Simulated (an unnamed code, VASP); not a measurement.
## Hf2TaN2 in VASP and in the unnamed code

```
Hf Ta N
1.0
     3.69850    0.00000    0.00000
    -1.84925    3.20300    0.00000
     0.00000    0.00000    6.20962
Hf Ta N
2 1 2
Direct
  0.00000 0.00000 0.79521
  0.00000 0.00000 0.20479
  0.00000 0.00000 0.50000
  0.33333 0.66667 0.00000
  0.66667 0.33333 0.00000
```

Alike in both runs: task single point; functional PBE; k mesh 6 × 6 × 4; occupations gaussian, width 0.1 eV; no spin polarisation.

```csv
,VASP,unnamed code
version,VASP 6.6.1,unnamed code
potentials or method,"VASP PAW PBE potentials, release 64 (Hf_pv, Ta_pv, N)","scalar-relativistic, plane waves, PAW"
plane-wave cutoff (eV),520,420
valence electrons in the cell,41,75
```

|  | VASP | unnamed code | unnamed code less VASP |
| --- | --- | --- | --- |
| gap on the k mesh at the Fermi level (eV) | none | none | - |
| rms of the force components (eV/Å) | 10.482 | 10.870 | +0.3881 |

Atom by atom the forces differ by 0.388 eV/Å (rms over components). A gap of «none» marks a metal or a gap that the smearing closes. The two sets of potentials don't hold the same shells in valence.

Caveats: forces of over 1 eV/Å show positions far from the minimum, so gaps and moduli don't describe the material at rest. The runs have no spin-orbit coupling, so splittings on Hf, Ta are missing.

Cost of the runs:

- unnamed code: 7.7 s of wall time on 1 thread of an Intel Xeon at 2.5 GHz (Skylake/Cascade Lake), started by `dft run input.yaml --threads 1 --pin off --max-ram 2560MiB --backend cpu --events-out ev --progress --plain --runs-dir out`.

Each run was timed once on a host shared with other jobs, which can slow it. A run may also have computed things that aren't shown. The unnamed code was a development build. These times show the scale of the cost.
